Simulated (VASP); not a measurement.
Consider the following.

```yaml
crystal:
  lattice:
    - [-1.94069, 1.94069, 4.97408]
    - [1.94069, -1.94069, 4.97408]
    - [1.94069, 1.94069, -4.97408]
  atoms:
    - { symbol: Lu, position: [0.00000, 0.00000, 0.00000] }
    - { symbol: Co, position: [0.75000, 0.25000, 0.50000] }
    - { symbol: Co, position: [0.25000, 0.75000, 0.50000] }
    - { symbol: Ge, position: [0.37394, 0.37394, 0.00000] }
    - { symbol: Ge, position: [0.62606, 0.62606, 0.00000] }
```

Level of theory: PBE GGA, VASP's PBE PAW potentials (set 64) (plane waves; VASP). Settings: 400 eV cut-off, 10×10×10 Γ-centred mesh, first-order Methfessel-Paxton smearing of 0.10 eV, potentials Lu_3 Co Ge_d.

**Question.** What does the run give for the energy per atom (σ→0), pressure, largest force?

**Answer.** 
```
Property                       Result
---------------------  --------------
energy per atom (σ→0)  -6.079 eV/atom
pressure                     4.09 GPa
largest force              0.219 eV/Å
```

The absolute energy has meaning only against runs of the same code, potentials and settings.

The structure comes from a computed database's Co2LuGe2 entry (I4/mmm); how it stands against other phases isn't given here. The cell was not relaxed at this level. The run is not spin-polarised, so no magnetic state was tried. The electron count is odd and the run is not spin-polarised, which forces a metal.
